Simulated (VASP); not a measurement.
# LuSb (Pm-3m) in VASP: further runs, part 2 of 2

VASP 6.6.1. The steps go on from the part before.

### 3 Single point, r2SCAN

This run uses another cell than the first one, of 25.80 Å³/atom.

POSCAR

```
LuSb
1.0
    3.7228717192      0.0000000000      0.0000000000
    0.0000000000      3.7228717192      0.0000000000
    0.0000000000      0.0000000000      3.7228717192
Lu Sb
1 1
Direct
    0.0000000000      0.0000000000      0.0000000000
    0.5000000000      0.5000000000      0.5000000000
```

INCAR.step1

```
PREC = Accurate
ENCUT = 520
ISMEAR = -1
SIGMA = 0.1
LREAL = False
LASPH = True
NELM = 100
NBANDS = 22
GGA = PE
ALGO = Normal
EDIFF = 1E-4
LWAVE = True
LCHARG = False
```

INCAR.step2

```
PREC = Accurate
ENCUT = 520
EDIFF = 1E-6
ISMEAR = -1
SIGMA = 0.1
LREAL = False
LASPH = True
NELM = 100
ALGO = Normal
ISIF = 2
LWAVE = False
LCHARG = True
METAGGA = R2SCAN
LMIXTAU = True
LELF = True
LVHAR = True
NBANDS = 22
ISTART = 1
```

KPOINTS

```
regular mesh
0
Gamma
  5 5 5
```

Potentials or basis: VASP PAW PBE potentials, release 64 (Lu, Sb).

On the command line:

```
$ cat potpaw_PBE.64/Lu/POTCAR potpaw_PBE.64/Sb/POTCAR > POTCAR
$ cp INCAR.step1 INCAR
$ mpirun -np 1 vasp_std > vasp.out
$ cp INCAR.step2 INCAR
$ mpirun -np 1 vasp_std > vasp.out
```

OUTCAR:

```text
PREC = Accurate
   ENCUT = 520
   EDIFF = 1E-6
   ISMEAR = -1
   LREAL = False
   LASPH = True
   NELM = 100
   ISIF = 2
   METAGGA = R2SCAN
   ISTART = 1

 ion  position               nearest neighbor table
   1  0.000  0.000  0.000-   2 3.22   2 3.22   2 3.22   2 3.22   2 3.22   2 3.22   2 3.22   2 3.22

   2  0.500  0.500  0.500-   1 3.22   1 3.22   1 3.22   1 3.22   1 3.22   1 3.22   1 3.22   1 3.22

  LATTYP: Found a simple cubic cell.
 ALAT       =     3.7228717192

  Lattice vectors:

 A1 = (   3.7228717192,   0.0000000000,   0.0000000000)
 A2 = (   0.0000000000,   3.7228717192,   0.0000000000)
 A3 = (   0.0000000000,   0.0000000000,   3.7228717192)

Analysis of symmetry for initial positions (statically):
=====================================================================
 Subroutine PRICEL returns:
 Original cell was already a primitive cell.

 Routine SETGRP: Setting up the symmetry group for a
 simple cubic supercell.

 Subroutine GETGRP returns: Found 48 space group operations
 (whereof 48 operations were pure point group operations)
 out of a pool of 48 trial point group operations.
[... 143 lines left out ...]
  ---------------------------------------------------
  free energy    TOTEN  =       -65.24510787 eV

  energy without entropy =      -65.18837412  energy(sigma->0) =      -65.21674099

 E-fermi :   6.0709     XC(G=0): -11.5439

 val. band max:        5.9559861254   @ k =   0.2000   0.2000   0.0000
 cond. band min:       6.2692661382   @ k =   0.4000   0.4000   0.2000
 fundamental gap:      0.3132800127
 Fermi energy:         6.0709149643

 k-point     1 :       0.0000    0.0000    0.0000
  band No.  band energies     occupation
      1     -52.5801      2.00000
      2     -22.5373      2.00000
      3     -22.5373      2.00000
      4     -22.5373      2.00000
      5      -5.6255      2.00000
      6       0.2162      2.00000
[... 239 lines left out ...]
     21      12.3708      0.00000
     22      13.7350      0.00000

------------------------ aborting loop because EDIFF is reached ----------------------------------------

  FORCE on cell =-STRESS in cart. coord.  units (eV):
  Direction    XX          YY          ZZ          XY          YZ          ZX
  --------------------------------------------------------------------------------------
  -------------------------------------------------------------------------------------
  Total        0.0757762      0.0757762      0.0757762     -0.0000000     -0.0000000      0.0000000
  in kB        2.3529320      2.3529320      2.3529320     -0.0000000     -0.0000000      0.0000000
  external PRESSURE =       2.3529320 kB  Pullay stress =       0.0000000 kB

 VOLUME and BASIS-vectors are now :
 -----------------------------------------------------------------------------
  energy-cutoff  :      520.00
  volume of cell :       51.60
      direct lattice vectors                 reciprocal lattice vectors
     3.722871719  0.000000000  0.000000000     0.268609846  0.000000000  0.000000000
     0.000000000  3.722871719  0.000000000     0.000000000  0.268609846  0.000000000
     0.000000000  0.000000000  3.722871719     0.000000000  0.000000000  0.268609846

 POSITION                                       TOTAL-FORCE (eV/Angst)
 -----------------------------------------------------------------------------------
      0.00000      0.00000      0.00000         0.000000      0.000000      0.000000
      1.86144      1.86144      1.86144         0.000000      0.000000      0.000000
 -----------------------------------------------------------------------------------
    total drift:                               -0.000000     -0.000000     -0.000000

  FREE ENERGIE OF THE ION-ELECTRON SYSTEM (eV)
  ---------------------------------------------------
  free  energy   TOTEN  =       -65.2451078651 eV

  energy  without entropy=      -65.1883741237  energy(sigma->0) =      -65.21674099
```

OSZICAR.step1:

```text
N       E                     dE             d eps       ncg     rms          rms(c)
DAV:   1     0.127309104034E+03    0.12731E+03   -0.12005E+04   594   0.409E+03
DAV:   2     0.122210720903E+00   -0.12719E+03   -0.12227E+03   500   0.446E+02
DAV:   3    -0.972713854960E+01   -0.98493E+01   -0.97351E+01   506   0.809E+01
DAV:   4    -0.101623165866E+02   -0.43518E+00   -0.43284E+00   638   0.146E+01
DAV:   5    -0.101708616936E+02   -0.85451E-02   -0.85437E-02   562   0.214E+00    0.571E+00
DAV:   6    -0.997464570471E+01    0.19622E+00   -0.36400E-01   680   0.166E+01    0.297E+00
DAV:   7    -0.995153261727E+01    0.23113E-01   -0.12381E-01   614   0.252E+00    0.881E-01
DAV:   8    -0.994806431333E+01    0.34683E-02   -0.15306E-02   636   0.163E+00    0.143E-01
DAV:   9    -0.994801416118E+01    0.50152E-04   -0.14332E-03   714   0.713E-01    0.791E-02
DAV:  10    -0.994808555161E+01   -0.71390E-04   -0.46512E-04   606   0.328E-01
   1 F= -.99480856E+01 E0= -.99079166E+01  d E =-.803378E-01
```

Wall time 38 s (1 thread of Intel Xeon 8481C, shared host); peak memory 0.18 GiB.

Results:

- Free energy: -65.2451 eV
- Pressure: 0.2 GPa
- Band gap on the k mesh: zero (bands 15 and 16 overlap by 0.39 eV)

Levels at points of the mesh, in eV from the Fermi level:
```
           k point  band 12  band 13  band 14  band 15  band 16  band 17  band 18  band 19
(0.00, 0.00, 0.00)    -5.83    -0.49    -0.49     0.26     0.26     0.26     3.26     3.81
```

Caveat: semilocal functionals underestimate gaps, and a narrow one can read as zero; the PAW data sets were made with another functional, which shifts forces and pressure a little; spin-orbit coupling is left out, which moves the levels of the heavy elements.

### 4 Relaxation of cell and atoms, r2SCAN

This run uses another cell than the first one, of 26.16 Å³/atom.

POSCAR

```
LuSb
1.0
    3.7400000000      0.0000000000      0.0000000000
    0.0000000000      3.7400000000      0.0000000000
    0.0000000000      0.0000000000      3.7400000000
Lu Sb
1 1
Direct
    0.0000000000      0.0000000000      0.0000000000
    0.5000000000      0.5000000000      0.5000000000
```

INCAR.step1

```
SYSTEM = LuSb
  ALGO = Normal
  EDIFF = 1E-4
  ENCUT = 600
  GGA = PE
  ISMEAR = -1
  LASPH = .TRUE.
  LCHARG = .FALSE.
  LREAL = .FALSE.
  LWAVE = .TRUE.
  NELM = 100
  PREC = Accurate
  SIGMA = 0.1
```

INCAR.step2

```
SYSTEM = LuSb
  ALGO = Normal
  EDIFF = 1E-6
  EDIFFG = -0.03
  ENCUT = 600
  IBRION = 2
  ISIF = 3
  ISMEAR = -1
  ISTART = 1
  LASPH = .TRUE.
  LCHARG = .FALSE.
  LMIXTAU = .TRUE.
  LREAL = .FALSE.
  LWAVE = .FALSE.
  METAGGA = R2SCAN
  NELM = 100
  NSW = 80
  PREC = Accurate
  SIGMA = 0.1
```

KPOINTS

```
k-points
0
G
  5 5 5
  0 0 0
```

On the command line:

```
$ cat potpaw_PBE.64/Lu/POTCAR potpaw_PBE.64/Sb/POTCAR > POTCAR
$ cp INCAR.step1 INCAR
$ mpirun -np 1 vasp_std > vasp.out
$ cp INCAR.step2 INCAR
$ mpirun -np 1 vasp_std > vasp.out
```

Wall time 1.7 min (1 thread of Intel Xeon 8481C, shared host); peak memory 0.2 GiB.

Results (log left out):

| Property | Result |
| --- | --- |
| Free energy | -65.2470 eV |
| Relaxed volume | 26.00 Å³/atom |
| Relaxed cell | a = 3.732 Å, b = 3.732 Å, c = 3.732 Å, α = 90.00°, β = 90.00°, γ = 90.00° |
| Space group after relaxing (to 0.1 Å) | Pm-3m (No. 221) |
| Energy gained by relaxing | 0.2 meV/atom |
| Ionic steps | 3 |
| Pressure after relaxing | -0.1 GPa |
| Band gap on the k mesh | zero (bands 15 and 16 overlap by 0.38 eV) |

The path:
```tsv
step	energy change (eV)	largest force (eV/Å)	pressure (GPa)	volume (Å³)
1	0.0000	0.0000	-0.53	52.31
2	-0.0001	0.0000	0.39	51.66
3	-0.0005	0.0000	-0.10	52.00
```

Final structure:
```cif
data_structure
_symmetry_space_group_name_H-M 'P 1'
_symmetry_Int_Tables_number 1
_cell_length_a 3.7325
_cell_length_b 3.7325
_cell_length_c 3.7325
_cell_angle_alpha 90.000
_cell_angle_beta 90.000
_cell_angle_gamma 90.000
_cell_volume 52.00
loop_
_atom_site_label
_atom_site_type_symbol
_atom_site_fract_x
_atom_site_fract_y
_atom_site_fract_z
_atom_site_occupancy
Lu1 Lu 0.00000 0.00000 0.00000 1
Sb1 Sb 0.50000 0.50000 0.50000 1
```

Levels at points of the mesh, in eV from the Fermi level:
| k point | band 12 | band 13 | band 14 | band 15 | band 16 | band 17 | band 18 | band 19 |
| --- | --- | --- | --- | --- | --- | --- | --- | --- |
| (0.00, 0.00, 0.00) | -5.85 | -0.47 | -0.47 | 0.25 | 0.25 | 0.25 | 3.18 | 3.78 |

Caveat: semilocal functionals underestimate gaps, and a narrow one can read as zero; the PAW data sets were made with another functional, which shifts forces and pressure a little; spin-orbit coupling is left out, which moves the levels of the heavy elements.

### 5 Relaxation of cell and atoms, r2SCAN, target pressure 30 GPa, at which the enthalpy is minimised

This run uses another cell than the first one, of 26.16 Å³/atom.

POSCAR is that of step 4.

INCAR.step1

```
  ALGO = Normal
  EDIFF = 1E-4
  ENCUT = 600
  GGA = PE
  ISMEAR = -1
  LASPH = True
  LCHARG = False
  LREAL = False
  LWAVE = True
  NELM = 60
  PREC = Accurate
  SIGMA = 0.1
```

INCAR.step2

```
  ALGO = Normal
  EDIFF = 1E-7
  EDIFFG = -0.03
  ENCUT = 600
  IBRION = 2
  ISIF = 3
  ISMEAR = -1
  ISTART = 1
  LASPH = True
  LCHARG = False
  LMIXTAU = True
  LREAL = False
  LWAVE = False
  METAGGA = R2SCAN
  NELM = 60
  NSW = 80
  PREC = Accurate
  PSTRESS = 300.0
  SIGMA = 0.1
```

KPOINTS

```
k-points
0
Gamma
  5 5 5
```

On the command line:

```
$ cat potpaw_PBE.64/Lu/POTCAR potpaw_PBE.64/Sb/POTCAR > POTCAR
$ cp INCAR.step1 INCAR
$ mpirun -np 1 vasp_std > vasp.out
$ cp INCAR.step2 INCAR
$ mpirun -np 1 vasp_std > vasp.out
```

It took 14 min on 1 thread of Intel Xeon 8481C, shared host; peak memory 0.21 GiB.

The run converged. Its results:

```
Free energy                                                : -64.3405 eV
Relaxed volume                                             : 20.04 Å³/atom
Relaxed cell                                               : a = 3.422 Å, b = 3.422 Å, c = 3.422 Å, α = 90.00°, β = 90.00°, γ = 90.00°
Space group after relaxing (to 0.1 Å)                      : Pm-3m (No. 221)
Energy change on relaxing (the run minimises the enthalpy) : +453.0 meV/atom
Ionic steps                                                : 15
Pressure after relaxing                                    : 29.9 GPa
Band gap on the k mesh                                     : zero (bands 15 and 16 overlap by 1.07 eV)
```

Step by step:
| step | energy change (eV) | largest force (eV/Å) | pressure (GPa) | volume (Å³) |
| --- | --- | --- | --- | --- |
| 1 | 0.0000 | 0.0000 | -0.53 | 52.31 |
| 2 | 12.4624 | 0.0000 | 267.05 | 22.92 |
| 3 | 0.5900 | 0.0000 | 22.37 | 42.02 |
| 4 | 0.7875 | 0.0000 | 27.17 | 40.74 |
| 5 | 0.9108 | 0.0000 | 30.31 | 40.06 |
| 6 | 0.8692 | 0.0000 | 29.05 | 40.28 |
| 7 | 0.8719 | 0.0000 | 29.11 | 40.27 |
| 8 | 0.8799 | 0.0000 | 29.28 | 40.22 |
| 9 | 0.8800 | 0.0000 | 29.28 | 40.22 |
| 10 | 0.8805 | 0.0000 | 29.29 | 40.22 |
| 11 | 0.8813 | 0.0000 | 29.32 | 40.22 |
| 12 | 0.8829 | 0.0000 | 29.35 | 40.21 |
| 13 | 0.8862 | 0.0000 | 29.43 | 40.19 |
| 14 | 0.8928 | 0.0000 | 29.58 | 40.15 |
| 15 | 0.9061 | 0.0000 | 29.87 | 40.08 |

Final structure:
```cif
data_structure
_symmetry_space_group_name_H-M 'P 1'
_symmetry_Int_Tables_number 1
_cell_length_a 3.4223
_cell_length_b 3.4223
_cell_length_c 3.4223
_cell_angle_alpha 90.000
_cell_angle_beta 90.000
_cell_angle_gamma 90.000
_cell_volume 40.08
loop_
_atom_site_label
_atom_site_type_symbol
_atom_site_fract_x
_atom_site_fract_y
_atom_site_fract_z
_atom_site_occupancy
Lu1 Lu 0.00000 0.00000 0.00000 1
Sb1 Sb 0.50000 0.50000 0.50000 1
```

Levels at points of the mesh, in eV from the Fermi level:
| k point | band 13 | band 14 | band 15 | band 16 | band 17 | band 18 |
| --- | --- | --- | --- | --- | --- | --- |
| (0.00, 0.00, 0.00) | -1.22 | -1.22 | 0.80 | 0.80 | 0.80 | 4.66 |

Caveat: the cell is relaxed towards a set pressure, so the run minimises the enthalpy, not the energy; the volume moved by over 15 % at a fixed basis, so the end points are rough; the PAW data sets were made with another functional, which shifts forces and pressure a little; spin-orbit coupling is left out, which moves the levels of the heavy elements.

### 6 Overview

```csv
task,cell,cutoff (eV),gap on the mesh (eV),pressure (GPa)
single point,"a = 3.586 Å, 2 atoms",520,none,10.5
single point,"a = 3.723 Å, 2 atoms",520,none,0.2
relaxation of cell and atoms,"relaxed from a = 3.740 Å, 2 atoms",600,none,-0.1
relaxation of cell and atoms,"relaxed to 30 GPa from a = 3.740 Å, 2 atoms",600,none,29.9
```

Alike in all rows: level r2SCAN; potentials or basis VASP PAW PBE potentials, release 64 (Lu, Sb); no spin polarisation; k mesh 5 × 5 × 5; smearing fermi-dirac 0.1 eV.

Caveats: the PAW data sets were made with another functional, which shifts forces and pressure a little; spin-orbit coupling is left out, which moves the levels of the heavy elements; semilocal functionals underestimate gaps, and a narrow one can read as zero (at least some runs); the cell stands under pressure (at least some runs); the cell is relaxed towards a set pressure, so the run minimises the enthalpy, not the energy (at least some runs); the volume moved by over 15 % at a fixed basis, so the end points are rough (at least some runs).

Total energies depend on the potentials used, so only differences within one code and one set of settings carry meaning.

The gap in the log of VASP goes by the Fermi energy; the results here count the filled bands.